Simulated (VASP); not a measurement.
**How uniaxial stress along [001] changes TiCo (Pm-3m)**

Wanted: the elastic response of TiCo to uniaxial stress along [001], with a fit that predicts a row left out.

Calculated with VASP 6.6.1; PBEsol, no spin polarisation; plane waves and PAW (Co, Ti_sv); cell typed or built by script, in the first sound run; inputs show where later runs differ.

Most raw output is cut from this account.

## 1. The starting structure

It takes space group Pm-3m (No. 221, cubic). Conventional cell: a = 2.990 Å, b = 2.990 Å, c = 2.990 Å, α = 90.00°, β = 90.00°, γ = 90.00°. Nearest to Co lie 8 Ti at 2.59 Å. Ti has 8 Co at 2.59 Å nearest. Farther neighbours are not listed.

## 2. Relax the crystal, PBEsol

The series starts from the cell that this level prefers, so that zero strain is near zero stress.

This step took 2 runs in a row; the last is shown.

Level: PBEsol, no spin polarisation; plane waves and PAW (Co, Ti_sv); cell typed or built by script.

The input, INCAR:

```
SYSTEM = TiCo
PREC = Accurate
ENCUT = 450
EDIFF = 1E-07
NELM = 120
ISMEAR = 1
SIGMA = 0.15
LREAL = .FALSE.
ALGO = Normal
GGA = PS
NBANDS = 16
LASPH = .TRUE.
LORBIT = 11
LWAVE = .FALSE.
LCHARG = .FALSE.
KPAR = 8
IBRION = 2
NSW = 40
ISIF = 3
EDIFFG = -0.005
POTIM = 0.4
```

The input, POSCAR:

```
TiCo
1.0
    2.9296782038      0.0000000000      0.0000000000
    0.0000000000      2.9296782038      0.0000000000
    0.0000000000      0.0000000000      2.9296782038
Co Ti
1 1
Direct
    0.0000000000      0.0000000000      0.0000000000
    0.5000000000      0.5000000000      0.5000000000
```

The input, KPOINTS:

```
Automatic mesh
0
Gamma
17 17 17
0 0 0
```

Potentials, in the order of the species: Co and Ti_sv (PBE family, release 64).

On the command line:

```sh
> mpirun -np 8 vasp_std
```

Wall time 25 s (8 MPI ranks of Intel Xeon Platinum 8259CL at 2.50GHz (Skylake/Cascade Lake), shared host); peak memory 1.4 GiB; 2.7 min of CPU time.

Numbers from this step:

```
energy(sigma→0) of the program : -16.8899 eV
stress, compression positive   : xx, yy, zz 0.02, 0.02, 0.02 GPa
volume                         : 25.122 Å³
ionic steps                    : 3
```

## 3. Strain across the axis, PBEsol

One member in full: the axis is strained by -1.5 %, and the two directions across it are strained alike until their mean stress is under 0.012 GPa or five steps are spent.

This step took 3 runs, each at a new trial strain with the atoms of the one before; the last is shown.

Level: PBEsol, no spin polarisation; plane waves and PAW (Co, Ti_sv); cell typed or built by script.

INCAR: that of step 2 with these lines changed.

```diff
@@ -15,7 +15,7 @@
 LCHARG = .FALSE.
-KPAR = 8
-IBRION = 2
-NSW = 40
-ISIF = 3
-EDIFFG = -0.005
-POTIM = 0.4
+KPAR = 2
+IBRION = 1
+NSW = 25
+ISIF = 2
+EDIFFG = -0.004
+POTIM = 0.3
```

The input, POSCAR:

```
TiCo
1.0
    2.9483346110      0.0000000000      0.0000000000
    0.0000000000      2.9483346110      0.0000000000
    0.0000000000      0.0000000000      2.8848344100
Co Ti
1 1
Direct
    0.0000000000      0.0000000000      0.0000000000
    0.5000000000      0.5000000000      0.5000000000
```

KPOINTS is that of step 2.

On the command line:

```sh
> mpirun -np 2 vasp_std
```

The job ended after 61 s (2 MPI ranks; peak memory 0.48 GiB).

This run gave:

```
energy(sigma→0) of the program : -16.8879 eV
stress, compression positive   : xx, yy, zz 0.00, 0.00, 1.13 GPa
ionic steps                    : 1
```

## 4. The whole series

The other members went through these steps as far as the tables show, with the same cutoff and, step by step, the same mesh; 25 runs are not shown. The session took 0.95 core hours (wall time by ranks) on a shared machine.

```
strain along the axis (%)  strain across the axis (%)  stress along the axis, tension positive (GPa)  energy above the unstrained row (meV/atom)
                   -2.000                       0.908                                         -1.363                                       1.595
                   -1.500                       0.668                                         -1.133                                       0.991
                   -1.000                       0.439                                         -0.818                                       0.471
                   -0.500                       0.218                                              ?                                           ?
                        0                       0.000                                         -0.002                                       0.000
                    0.500                      -0.213                                          0.402                                       0.081
                    1.000                      -0.429                                          0.748                                       0.342
                    1.500                      -0.649                                          1.031                                       0.715
                    2.000                      -0.872                                          1.268                                       1.190
```

## 5. Stress from the known rows

Fitting a parabola to the 8 known rows (e: strain in %) gives stress = − 0.01583 e² + 0.6967 e + 0.002418 in GPa; the residuals are 0.066 GPa r.m.s.

At e = -0.5 this predicts -0.350 GPa.

## 6. Prediction against calculation

The calculation gives -0.427 GPa, so the prediction is 0.077 GPa too high, within twice the residual of the fit.

Slopes at zero strain, from cubics through all rows: strain ratio -0.431, stress over strain 82 GPa.

## 7. Outcome

| Property | Result |
| --- | --- |
| error of the predicted stress | 0.077 GPa |
| Poisson ratio | 0.431 |
| Young's modulus along the axis | 82 GPa |

What this shows: As a check, the curvature of the energy gives 107 GPa for the same modulus (energy per volume = E/2 × strain²), 31 % from the slope of the stress. These are static values: temperature and zero-point motion are left out. In a metal the slopes also depend on mesh and smearing, which were held through the series.

[Lines on the potential files, build, host, timing and source positions are cut from VASP's logs without a mark.]

[Logs are printed without paths, hosts, clocks, repeated set-up lines and the standing remarks that a program may print on its own settings, such as how far it seeks lower states.]

[Hosts, paths, dates, database ids (printed as entryN), source tags and the programs' standing remarks are cut or masked in the printed files.]

[In band tables of VASP the shares of atoms and orbitals are scaled to a sum of 1 inside the atoms' spheres.]
